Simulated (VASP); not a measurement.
OSZICAR of a VASP run on SrCl2 (fluorite):

OSZICAR:
```
       N       E                     dE             d eps       ncg     rms          rms(c)
DAV:   1     0.148823257731E+03    0.14882E+03   -0.11750E+04   512   0.133E+03
DAV:   2    -0.522841263926E+01   -0.15405E+03   -0.15143E+03   672   0.250E+02
DAV:   3    -0.132283611842E+02   -0.79999E+01   -0.79936E+01   728   0.620E+01
DAV:   4    -0.134339877591E+02   -0.20563E+00   -0.20555E+00   848   0.831E+00
DAV:   5    -0.134366451339E+02   -0.26574E-02   -0.26573E-02   752   0.718E-01    0.189E+01
DAV:   6    -0.132257413293E+02    0.21090E+00   -0.47816E-01   600   0.414E+00    0.117E+01
DAV:   7    -0.132244389619E+02    0.13024E-02   -0.34558E-01   728   0.391E+00    0.126E+00
DAV:   8    -0.132221147860E+02    0.23242E-02   -0.54007E-02   632   0.137E+00    0.333E-01
DAV:   9    -0.132233474636E+02   -0.12327E-02   -0.15088E-03   696   0.277E-01    0.134E-01
DAV:  10    -0.132244670242E+02   -0.11196E-02   -0.99661E-04   592   0.185E-01    0.394E-02
DAV:  11    -0.132245585902E+02   -0.91566E-04   -0.98811E-05   688   0.522E-02    0.285E-02
DAV:  12    -0.132245752176E+02   -0.16627E-04   -0.21455E-05   600   0.246E-02    0.538E-03
DAV:  13    -0.132245770551E+02   -0.18375E-05   -0.20841E-06   640   0.817E-03    0.282E-03
DAV:  14    -0.132245771639E+02   -0.10878E-06   -0.23462E-07   504   0.301E-03
   1 F= -.10896944E+02 E0= -.10896944E+02  d E =-.108969E+02
```

Question: Which electronic solver shows in the log?

Answer: It is blocked Davidson (ALGO = Normal, or the opening steps of other solvers). The INCAR had ALGO = Normal.

Question: Can the final energy be trusted as converged?

Answer: The run converged. It stopped with EDIFF = 1E-6, NELM = 100, NSW = 40 and EDIFFG = -0.02 after 1 ionic step (PBEsol GGA, plane waves, VASP's PBE PAW potentials (set 64)).

The compound is SrCl2 in the fluorite structure. This run relaxes the cell under an external pressure of 5 GPa (PSTRESS = 50), so F and E0 in the last line are enthalpies, with the PV term included. The energy itself is the -13.2246 eV of the last DAV line.
